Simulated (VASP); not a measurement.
# Li2Pt (P4_2/mnm) in VASP: relaxation of cell and atoms with PBEsol

Aim: the relaxation of cell and atoms of Li2Pt with PBEsol.

Everything below comes from runs of VASP 6.6.1. Logs are shortened: lines on timing, memory, paths and dates and some standing lists are left out, and cuts for length are marked.

### 1 The cell of the first run

The structure is tetragonal, space group P4_2/mnm (No. 136). The conventional cell has a = 5.210 Å, b = 5.210 Å, c = 3.386 Å, α = 90.00°, β = 90.00°, γ = 90.00°. Within 2.9 Å of Pt (site symmetry mmm) lie 6 Li at 2.22 to 2.25 Å. Within 2.9 Å of Li (site symmetry m2m) lie 3 Pt at 2.22 to 2.25 Å and 1 Li at 2.87 Å.

### 2 Relaxation of cell and atoms, PBEsol

The input, INCAR:

```
PREC = Accurate
ENCUT = 880
EDIFF = 1E-7
ISMEAR = -1
SIGMA = 0.1
LREAL = F
LASPH = T
NELM = 120
ALGO = Normal
ISIF = 3
LWAVE = F
LCHARG = F
GGA = PS
IBRION = 2
NSW = 80
EDIFFG = -0.03
GGA_COMPAT = F
NELMIN = 4
```

The input, KPOINTS:

```
regular mesh
0
Gamma
  4 4 5
```

The input, POSCAR:

```
Li2Pt
1.0
    5.2100000000      0.0000000000      0.0000000000
    0.0000000000      5.2100000000      0.0000000000
    0.0000000000      0.0000000000      3.3865000000
Pt Li
2 4
Direct
    0.0000000000      0.0000000000      0.0000000000
    0.5000000000      0.5000000000      0.5000000000
    0.3050000000      0.3050000000      0.0000000000
    0.1950000000      0.8050000000      0.5000000000
    0.6950000000      0.6950000000      0.0000000000
    0.8050000000      0.1950000000      0.5000000000
```

Potentials or basis: VASP PAW PBE potentials, release 64 (Pt_sv_GW, Li_sv).

On the command line:

```bash
> cat potpaw_PBE.64/Pt_sv_GW/POTCAR potpaw_PBE.64/Li_sv/POTCAR > POTCAR
> mpirun -np 1 vasp_std > vasp.out
```

OUTCAR:

```text
PREC = Accurate
   ENCUT = 880
   EDIFF = 1E-7
   ISMEAR = -1
   LREAL = F
   LASPH = T
   NELM = 120
   ISIF = 3
   GGA = PS
   IBRION = 2
   NSW = 80
   EDIFFG = -0.03
   NELMIN = 4

 ion  position               nearest neighbor table
   1  0.000  0.000  0.000-   4 2.22   6 2.22   4 2.22   6 2.22   5 2.25   3 2.25
   2  0.500  0.500  0.500-   3 2.22   5 2.22   3 2.22   5 2.22   4 2.25   6 2.25
   3  0.305  0.305  0.000-   2 2.22   2 2.22   1 2.25
   4  0.195  0.805  0.500-   1 2.22   1 2.22   2 2.25
   5  0.695  0.695  0.000-   2 2.22   2 2.22   1 2.25
   6  0.805  0.195  0.500-   1 2.22   1 2.22   2 2.25

  LATTYP: Found a simple tetragonal cell.
 ALAT       =     5.2100000000
 C/A-ratio  =     0.6500000000

  Lattice vectors:

 A1 = (   5.2100000000,   0.0000000000,   0.0000000000)
 A2 = (   0.0000000000,   5.2100000000,   0.0000000000)
 A3 = (   0.0000000000,   0.0000000000,   3.3865000000)

Analysis of symmetry for initial positions (statically):
=====================================================================
 Subroutine PRICEL returns:
 Original cell was already a primitive cell.

 Routine SETGRP: Setting up the symmetry group for a
 simple tetragonal supercell.

 Subroutine GETGRP returns: Found 16 space group operations
 (whereof  8 operations were pure point group operations)
 out of a pool of 16 trial point group operations.

The static configuration has the point symmetry D_2h.
 The point group associated with its full space group is D_4h.

Analysis of symmetry for dynamics (positions and initial velocities):
=====================================================================
 Subroutine PRICEL returns:
 Original cell was already a primitive cell.

 Routine SETGRP: Setting up the symmetry group for a
 simple tetragonal supercell.

 Subroutine GETGRP returns: Found 16 space group operations
 (whereof  8 operations were pure point group operations)
 out of a pool of 16 trial point group operations.

The dynamic configuration has the point symmetry D_2h.
 The point group associated with its full space group is D_4h.

 Subroutine INISYM returns: Found 16 space group operations
 (whereof  8 operations are pure point group operations),
 and found     1 'primitive' translations

----------------------------------------------------------------------------------------

                                     Primitive cell

  volume of cell :      91.9235

  direct lattice vectors                    reciprocal lattice vectors
     5.210000000  0.000000000  0.000000000     0.191938580  0.000000000  0.000000000
     0.000000000  5.210000000  0.000000000     0.000000000  0.191938580  0.000000000
     0.000000000  0.000000000  3.386500000     0.000000000  0.000000000  0.295290123

  length of vectors
     5.210000000  5.210000000  3.386500000     0.191938580  0.191938580  0.295290123

  position of ions in fractional coordinates (direct lattice)
     0.000000000  0.000000000  0.000000000
     0.500000000  0.500000000  0.500000000
     0.305000000  0.305000000  0.000000000
     0.195000000  0.805000000  0.500000000
     0.695000000  0.695000000  0.000000000
     0.805000000  0.195000000  0.500000000

  ion indices of the primitive-cell ions
   primitive index   ion index
                 1           1
                 2           2
                 3           3
                 4           4
                 5           5
                 6           6

----------------------------------------------------------------------------------------

 KPOINTS: regular mesh

Automatic generation of k-mesh.
 Grid dimensions read from file:
 generate k-points for:    4    4    5

 Generating k-lattice:

  Cartesian coordinates                     Fractional coordinates (reciprocal lattice)
     0.047984645  0.000000000  0.000000000     0.250000000  0.000000000  0.000000000
     0.000000000  0.047984645  0.000000000     0.000000000  0.250000000  0.000000000
     0.000000000  0.000000000  0.059058025     0.000000000  0.000000000  0.200000000

  Length of vectors
     0.047984645  0.047984645  0.059058025

  Shift w.r.t. Gamma in fractional coordinates (k-lattice)
     0.000000000  0.000000000  0.000000000

 Subroutine IBZKPT returns following result:
 ===========================================

 Found     18 irreducible k-points:

 Following reciprocal coordinates:
            Coordinates               Weight
  0.000000  0.000000  0.000000      1.000000
  0.250000  0.000000  0.000000      4.000000
  0.500000  0.000000  0.000000      2.000000
  0.250000  0.250000  0.000000      4.000000
  0.500000  0.250000  0.000000      4.000000
  0.500000  0.500000  0.000000      1.000000
[... 10 lines left out ...]
  0.500000  0.250000  0.400000      8.000000
  0.500000  0.500000  0.400000      2.000000
   k-points           NKPTS =     18   k-points in BZ     NKDIM =     18   number of bands    NBANDS=     28
   number of dos      NEDOS =    301   number of ions     NIONS =      6
   total plane-waves  NPLWV =  90000
   dimension x,y,z NGX =    50 NGY =   50 NGZ =   36
   dimension x,y,z NGXF=   100 NGYF=  100 NGZF=   72
   ions per type =               2   4
   NGX,Y,Z   is equivalent  to a cutoff of  15.95, 15.95, 17.67 a.u.
   NGXF,Y,Z  is equivalent  to a cutoff of  31.91, 31.91, 35.35 a.u.
 SYSTEM =  unknown system
   PREC   = accura    normal or accurate (medium, high low for compatibility)
   ISTART =      0    job   : 0-new  1-cont  2-samecut
   ICHARG =      2    charge: 1-file 2-atom 10-const
   ISPIN  =      1    spin polarized calculation?
   LNONCOLLINEAR =      F non collinear calculations
   LSORBIT =      F    spin-orbit coupling
   LASPH  =      T    aspherical Exc in radial PAW
   ENCUT  =  880.0 eV  64.68 Ry    8.04 a.u.  12.60 12.60  8.19*2*pi/ulx,y,z
   NELM   =    120;   NELMIN=  4; NELMDL= -5     # of ELM steps
   EDIFF  = 0.1E-06   stopping-criterion for ELM
   LREAL  =      F    real-space projection
   EDIFFG = -.3E-01   stopping-criterion for IOM
   NSW    =     80    number of steps for IOM
   IBRION =      2    ionic relax: 0-MD 1-quasi-New 2-CG
   NFREE  =      1    steps in history (QN), initial steepest desc. (CG)
   ISIF   =      3    stress and relaxation
   ISYM   =      2    0-nonsym 1-usesym 2-fastsym
   POTIM  = 0.5000    time-step for ionic-motion
   TEBEG  =    0.0;   TEEND  =   0.0 temperature during run
   PSTRESS=    0.0 pullay stress
   NELECT =      48.0000    total number of electrons
   NUPDOWN=      -1.0000    fix difference up-down
   EMIN   =  10.00;   EMAX   =-10.00  energy-range for DOS
   EFERMI =   0.00;   METHOD = LEGACY
   ISMEAR =    -1;   SIGMA  =   0.10  broadening in eV -4-tet -1-fermi 0-gaus
   EFERMI_NEDOS =   21; number of points for ismear=-14 and -15
   IALGO  =     38    algorithm
   IMIX   =      4    mixing-type and parameters
     AMIX     =   0.40;   BMIX     =  1.00
     AMIX_MAG =   1.60;   BMIX_MAG =  1.00
  volume/ion in A,a.u.               =      15.32       103.39
  Fermi-wavevector in a.u.,A,eV,Ry     =   1.318296  2.491219 23.645639  1.737905
  Thomas-Fermi vector in A             =   2.448276
   LORBIT       =      0    0 simple, 1 ext, 2 COOP (PROOUT), +10 PAW based schemes
   GGA     = PS    functional components
   LHFCALC =     F    Hartree Fock is set to
   AEXX    =    0.0000 exact exchange contribution
   IVDW    =     0    specifies the selected vdW correction
   LEPSILON=     F    determine dielectric tensor
   LRPA    =     F    only Hartree local field effects (RPA)
 conjugate gradient relaxation of ions
 non-spin polarized calculation
  energy-cutoff  :      880.00
  volume of cell :       91.92
 maximum number of plane-waves:      5468
   NGX = 25   NGY = 25   NGZ = 17

--------------------------------------- Ionic step        1  -------------------------------------------

 number of electron      48.0000009 magnetization

 Free energy of the ion-electron system (eV)
  ---------------------------------------------------
  ext. energy  EPLUGINS =         0.00000000
  ---------------------------------------------------
  free energy    TOTEN  =       -20.44463311 eV

  energy without entropy =      -20.42497539  energy(sigma->0) =      -20.43480425

 E-fermi :   2.8101     XC(G=0):  -9.6766

 val. band max:        2.6491965348   @ k =   0.0000   0.0000   0.4000
 cond. band min:       3.2758713450   @ k =   0.5000   0.5000   0.2000
 fundamental gap:      0.6266748102
 Fermi energy:         2.8101199226

 k-point     1 :       0.0000    0.0000    0.0000
  band No.  band energies     occupation
      1     -93.7993      2.00000
      2     -93.7991      2.00000
      3     -47.9989      2.00000
      4     -47.9977      2.00000
      5     -47.9749      2.00000
      6     -47.9749      2.00000
[... 660 lines left out ...]
  FREE ENERGIE OF THE ION-ELECTRON SYSTEM (eV)
  ---------------------------------------------------
  free  energy   TOTEN  =       -21.4456482578 eV

  energy  without entropy=      -21.4221408389  energy(sigma->0) =      -21.43389455

[... ionic steps 4 to 23 ...]

--------------------------------------- Ionic step       24  -------------------------------------------

 number of electron      47.9999997 magnetization

------------------------ aborting loop because EDIFF is reached ----------------------------------------

  FORCE on cell =-STRESS in cart. coord.  units (eV):
  Direction    XX          YY          ZZ          XY          YZ          ZX
  --------------------------------------------------------------------------------------
  -------------------------------------------------------------------------------------
  Total        0.0800805      0.0800805     -0.4854364      0.0000000      0.0000000      0.0000000
  in kB        1.1525051      1.1525051     -6.9863187      0.0000000      0.0000000      0.0000000
  external PRESSURE =      -1.5604362 kB  Pullay stress =       0.0000000 kB
[... 65 lines left out ...]
  energy  without entropy=      -22.6289361123  energy(sigma->0) =      -22.68767472

--------------------------------------- Ionic step       26  -------------------------------------------

 number of electron      47.9999999 magnetization

 Free energy of the ion-electron system (eV)
  ---------------------------------------------------
  ext. energy  EPLUGINS =         0.00000000
  ---------------------------------------------------
  free energy    TOTEN  =       -22.74684980 eV

  energy without entropy =      -22.62840515  energy(sigma->0) =      -22.68762748

 E-fermi :   2.5459     XC(G=0):  -8.8187

 val. band max:        2.4956986594   @ k =   0.5000   0.2500   0.4000
 cond. band min:       2.6153673490   @ k =   0.5000   0.5000   0.2000
 fundamental gap:      0.1196686896
 Fermi energy:         2.5459490040

 k-point     1 :       0.0000    0.0000    0.0000
  band No.  band energies     occupation
      1     -95.0351      2.00000
      2     -95.0351      2.00000
      3     -49.1168      2.00000
      4     -49.1168      2.00000
      5     -49.1013      2.00000
      6     -49.1013      2.00000
[... 580 lines left out ...]
  FREE ENERGIE OF THE ION-ELECTRON SYSTEM (eV)
  ---------------------------------------------------
  free  energy   TOTEN  =       -22.7468498040 eV

  energy  without entropy=      -22.6284051498  energy(sigma->0) =      -22.68762748

 reached required accuracy - stopping structural energy minimisation
```

Wall time 18 min (1 thread of Intel Xeon 6975P-C (Granite Rapids), shared host); peak memory 0.36 GiB.

What came out:

```yaml
Free_energy: -22.7468 eV
Relaxed_volume: 18.56 Å³/atom
Relaxed_cell: a = 6.433 Å, b = 6.433 Å, c = 2.691 Å, α = 90.00°, β = 90.00°, γ = 90.00°
Space_group_after_relaxing_to_0.1_Å: P4_2/mnm (No. 136)
Energy_gained_by_relaxing: 383.7 meV/atom
Ionic_steps: 26
Pressure_after_relaxing: 0.0 GPa
Largest_force_after_relaxing: 0.009 eV/Å
Band_gap_on_the_k_mesh: zero (bands 24 and 25 overlap by 0.74 eV)
```

Forces on the atoms (eV/Å):
```
Pt   0.000  0.000  0.000
Pt   0.000  0.000  0.000
Li   0.006  0.006  0.000
Li  -0.006  0.006  0.000
Li  -0.006 -0.006  0.000
Li   0.006 -0.006  0.000
```

Stress tensor (GPa, compression positive):
```
-0.06  0.00  0.00
 0.00 -0.06  0.00
 0.00  0.00  0.08
```

The path:
```tsv
step	energy change (eV)	largest force (eV/Å)	pressure (GPa)	volume (Å³)
1	0.0000	0.6639	14.26	91.92
2	-0.9521	0.0685	2.52	111.28
3	-1.0010	0.0912	-0.65	121.84
4	-1.0087	0.0567	0.05	119.07
5	-1.0086	0.0489	0.21	118.48
6	-1.0277	0.0308	0.12	119.02
7	-1.0690	0.2555	-0.26	120.53
8	-1.0992	0.6582	-0.66	123.01
9	-1.1095	0.6777	-0.73	123.12
10	-1.1445	0.7358	-0.88	123.41
11	-1.2339	0.8441	-1.24	123.85
12	-1.4539	0.9925	-1.61	124.09
13	-1.3830	1.0658	1.37	121.78
14	-1.5512	1.0324	-1.50	123.84
15	-1.5952	1.0652	-0.85	123.12
16	-1.6626	0.9400	-0.53	122.80
17	-1.6667	0.9023	-0.57	122.68
18	-1.8013	0.7945	-1.05	122.00
19	-2.1022	0.4684	-1.89	119.91
20	-2.1976	0.3629	-2.03	115.55
21	-2.2505	0.0546	-2.40	117.46
22	-2.2531	0.0012	-2.37	117.17
23	-2.2994	0.0752	-0.15	111.32
24	-2.2994	0.0751	-0.16	111.33
25	-2.3018	0.0365	-0.08	111.35
26	-2.3022	0.0090	-0.01	111.36
```

Final structure:
```cif
data_structure
_symmetry_space_group_name_H-M 'P 1'
_symmetry_Int_Tables_number 1
_cell_length_a 6.4331
_cell_length_b 6.4331
_cell_length_c 2.6909
_cell_angle_alpha 90.000
_cell_angle_beta 90.000
_cell_angle_gamma 90.000
_cell_volume 111.36
loop_
_atom_site_label
_atom_site_type_symbol
_atom_site_fract_x
_atom_site_fract_y
_atom_site_fract_z
_atom_site_occupancy
Pt1 Pt 0.00000 0.00000 0.00000 1
Pt2 Pt 0.50000 0.50000 0.50000 1
Li1 Li 0.26389 0.26389 0.00000 1
Li2 Li 0.23611 0.76389 0.50000 1
Li3 Li 0.73611 0.73611 0.00000 1
Li4 Li 0.76389 0.23611 0.50000 1
```

Caveat: the k points lie up to 0.47 Å⁻¹ apart in the final cell, too coarse for converged energies and pressures of a metal; the volume moved by over 15 % at a fixed basis, so the end points are rough; the PAW data sets were made with another functional, which shifts forces and pressure a little; spin-orbit coupling is left out, which moves the levels of the heavy elements.

The gap in the log of VASP goes by the Fermi energy; the results here count the filled bands.